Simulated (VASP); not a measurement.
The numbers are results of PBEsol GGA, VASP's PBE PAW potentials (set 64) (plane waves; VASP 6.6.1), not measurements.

Input for VASP

**KPOINTS**
```
Automatic mesh
0
Gamma
16 16 16
0 0 0
```

INCAR:
```
SYSTEM=VN
PREC=Accurate; ENCUT=620; LREAL=.FALSE.
LASPH=.TRUE.
EDIFF=1E-6; NELM=100; ALGO=Normal
LMAXMIX=4
ISMEAR=1; SIGMA=0.1
GGA=PS
IBRION=2; NSW=40; ISIF=3
EDIFFG=-0.02; PSTRESS=300
LWAVE=.FALSE.; LCHARG=.FALSE.
```

POSCAR:
```
VN
1
   -0.0000000000     1.9878556443     1.9878556443
    1.9878556443     0.0000000000     1.9878556443
    1.9878556443     1.9878556443     0.0000000000
V N
1 1
Direct
  0.0000000000   0.0000000000   0.0000000000
  0.5000000000   0.5000000000   0.5000000000
```

POTCAR, in this order: V_sv N (PBE.64 set). Program: vasp_std.

Output of the run:

**OUTCAR**
```
 ion  position               nearest neighbor table
   1  0.000  0.000  0.000-   2 1.99   2 1.99   2 1.99   2 1.99   2 1.99   2 1.99
   2  0.500  0.500  0.500-   1 1.99   1 1.99   1 1.99   1 1.99   1 1.99   1 1.99
  LATTYP: Found a face centered cubic cell.
 ALAT       =     3.9757112886
 Subroutine PRICEL returns:
 Original cell was already a primitive cell.
 Subroutine GETGRP returns: Found 48 space group operations
The static configuration has the point symmetry O_h .
The dynamic configuration has the point symmetry O_h .
 Subroutine INISYM returns: Found 48 space group operations
 Subroutine IBZKPT returns following result:
 Found    145 irreducible k-points:

 Following reciprocal coordinates:
            Coordinates               Weight
  0.000000  0.000000  0.000000      1.000000
  0.062500  0.000000  0.000000      8.000000
  0.125000  0.000000  0.000000      8.000000
  0.187500  0.000000  0.000000      8.000000
  0.250000  0.000000  0.000000      8.000000
  0.312500  0.000000  0.000000      8.000000
  0.375000  0.000000  0.000000      8.000000
  0.437500  0.000000  0.000000      8.000000
  0.500000  0.000000  0.000000      4.000000
  0.062500  0.062500  0.000000      6.000000
  0.125000  0.062500  0.000000     24.000000
  0.187500  0.062500  0.000000     24.000000
  0.250000  0.062500  0.000000     24.000000
  0.312500  0.062500  0.000000     24.000000
  0.375000  0.062500  0.000000     24.000000
  0.437500  0.062500  0.000000     24.000000
  0.500000  0.062500  0.000000     24.000000
 -0.437500  0.062500  0.000000     24.000000
 -0.375000  0.062500  0.000000     24.000000
 -0.312500  0.062500  0.000000     24.000000
 -0.250000  0.062500  0.000000     24.000000
 -0.187500  0.062500  0.000000     24.000000
 -0.125000  0.062500  0.000000     24.000000
 -0.062500  0.062500  0.000000     12.000000
  0.125000  0.125000  0.000000      6.000000
  0.187500  0.125000  0.000000     24.000000
  0.250000  0.125000  0.000000     24.000000
  0.312500  0.125000  0.000000     24.000000
  0.375000  0.125000  0.000000     24.000000
  0.437500  0.125000  0.000000     24.000000
  0.500000  0.125000  0.000000     24.000000
 -0.437500  0.125000  0.000000     24.000000
 -0.375000  0.125000  0.000000     24.000000
 -0.312500  0.125000  0.000000     24.000000
 -0.250000  0.125000  0.000000     24.000000
 -0.187500  0.125000  0.000000     24.000000
 -0.125000  0.125000  0.000000     12.000000
  0.187500  0.187500  0.000000      6.000000
  0.250000  0.187500  0.000000     24.000000
  0.312500  0.187500  0.000000     24.000000
   k-points           NKPTS =    145   k-points in BZ     NKDIM =    145   number of bands    NBANDS=     13
   number of dos      NEDOS =    301   number of ions     NIONS =      2
   total plane-waves  NPLWV =  13824
   dimension x,y,z NGX =    24 NGY =   24 NGZ =   24
   dimension x,y,z NGXF=    48 NGYF=   48 NGZF=   48
   ions per type =               1   1
   PREC   = accura    normal or accurate (medium, high low for compatibility)
   ISTART =      0    job   : 0-new  1-cont  2-samecut
   ICHARG =      2    charge: 1-file 2-atom 10-const
   ISPIN  =      1    spin polarized calculation?
   LNONCOLLINEAR =      F non collinear calculations
   LSORBIT =      F    spin-orbit coupling
   INIWAV =      1    electr: 0-lowe 1-rand  2-diag
   ENCUT  =  620.0 eV  45.57 Ry    6.75 a.u.   5.71  5.71  5.71*2*pi/ulx,y,z
   NELM   =    100;   NELMIN=  2; NELMDL= -5     # of ELM steps
   EDIFF  = 0.1E-05   stopping-criterion for ELM
   LREAL  =      F    real-space projection
   NLSPLINE    = F    spline interpolate recip. space projectors
   LMAXMIX     =    4 max onsite mixed and CHGCAR
...
```

### OSZICAR
```
       N       E                     dE             d eps       ncg     rms          rms(c)
DAV:   1     0.161713866241E+03    0.16171E+03   -0.11097E+04  3770   0.181E+03
DAV:   2    -0.174705100361E+02   -0.17918E+03   -0.17330E+03  4065   0.463E+02
DAV:   3    -0.254674583178E+02   -0.79969E+01   -0.78945E+01  4070   0.102E+02
DAV:   4    -0.255767513256E+02   -0.10929E+00   -0.10912E+00  4275   0.114E+01
DAV:   5    -0.255778445266E+02   -0.10932E-02   -0.10931E-02  4118   0.109E+00    0.381E+01
DAV:   6    -0.212695561027E+02    0.43083E+01   -0.28843E+01  4834   0.755E+01    0.922E+00
DAV:   7    -0.205730853642E+02    0.69647E+00   -0.59016E+00  4381   0.337E+01    0.123E+01
DAV:   8    -0.205118456856E+02    0.61240E-01   -0.86291E-01  3968   0.150E+01    0.336E+00
DAV:   9    -0.204568165039E+02    0.55029E-01   -0.15153E-01  4116   0.634E+00    0.370E-01
DAV:  10    -0.204569198421E+02   -0.10334E-03   -0.79199E-03  3930   0.107E+00    0.279E-01
DAV:  11    -0.204568051826E+02    0.11466E-03   -0.33831E-04  3930   0.256E-01    0.413E-02
DAV:  12    -0.204568074426E+02   -0.22601E-05   -0.71756E-05  4080   0.763E-02    0.475E-02
DAV:  13    -0.204568000571E+02    0.73856E-05   -0.24363E-05  4340   0.441E-02    0.105E-02
DAV:  14    -0.204568001104E+02   -0.53380E-07   -0.11141E-06  2073   0.148E-02
   1 F= -.17515122E+02 E0= -.17515110E+02  d E =-.175151E+02
```

OUTCAR:
```
------------------------ aborting loop because EDIFF is reached ----------------------------------------
  FORCE on cell =-STRESS in cart. coord.  units (eV):
  Direction    XX          YY          ZZ          XY          YZ          ZX
  --------------------------------------------------------------------------------------
  Total        2.9191270      2.9191270      2.9191270      0.0000000      0.0000000      0.0000000
  in kB      297.7001465    297.7001465    297.7001465      0.0000000      0.0000000      0.0000000
  external PRESSURE =      -2.2998535 kB  Pullay stress =     300.0000000 kB
  volume of cell :       15.71
      direct lattice vectors                 reciprocal lattice vectors
     0.000000000  1.987855644  1.987855644    -0.251527319  0.251527319  0.251527319
     1.987855644  0.000000000  1.987855644     0.251527319 -0.251527319  0.251527319
     1.987855644  1.987855644  0.000000000     0.251527319  0.251527319 -0.251527319
  FREE ENERGIE OF THE ION-ELECTRON SYSTEM (eV)
  ---------------------------------------------------
  free  energy   TOTEN  =       -20.4568001104 eV

  energy  without entropy=      -20.4567650831  energy(sigma->0) =      -20.45678843
  enthalpy is  TOTEN    =       -17.5151216686 eV   P V=        2.9416784418

 reached required accuracy - stopping structural energy minimisation
```
(Selected blocks of OUTCAR.)

OUTCAR:
```
 val. band max:       13.5673015144   @ k =   0.2500   0.0000   0.0000

 cond. band min:      13.6056840721   @ k =  -0.2500   0.3125   0.0625


 Fermi energy:        13.6037207940

 k-point     1 :       0.0000    0.0000    0.0000
  band No.  band energies     occupation
      1     -51.6408      2.00000
      2     -25.3099      2.00000
      3     -25.3099      2.00000
      4     -25.3099      2.00000
      5      -5.2387      2.00000
      6      11.0981      2.00000
      7      11.0981      2.00000
      8      11.0981      2.00000
      9      11.7219      2.00000
     10      11.7219      2.00000
     11      11.7219      2.00000
     12      12.9693      2.00000
     13      12.9693      2.00000

 k-point     2 :       0.0625    0.0000    0.0000
  band No.  band energies     occupation
      1     -51.6362      2.00000
      2     -25.3399      2.00000
      3     -25.3124      2.00000
      4     -25.3124      2.00000
      5      -5.1431      2.00000
      6      10.4029      2.00000
      7      10.5305      2.00000
      8      10.5305      2.00000
      9      11.8868      2.00000
     10      11.8868      2.00000
     11      12.1902      2.00000
     12      13.5166      2.01220
     13      13.5166      2.01220

 k-point     3 :       0.1250    0.0000    0.0000
  band No.  band energies     occupation
      1     -51.6230      2.00000
      2     -25.4247      2.00000
      3     -25.3196      2.00000
      4     -25.3196      2.00000
      5      -4.8642      2.00000
      6       9.2952      2.00000
      7       9.6403      2.00000
      8       9.6403      2.00000
      9      12.1448      2.00000
     10      12.1448      2.00000
     11      12.6982      2.00000
     12      14.5687     -0.00000
     13      14.5687     -0.00000

 k-point     4 :       0.1875    0.0000    0.0000
  band No.  band energies     occupation
      1     -51.6033      2.00000
      2     -25.5497      2.00000
      3     -25.3304      2.00000
...
```

The compound is VN in the rock salt structure, which distorts at low temperature. It was relaxed first under an external pressure of 30 GPa. The run is not spin-polarised, so no magnetic state was tried. VASP warned that the highest band is occupied, so more bands are needed.
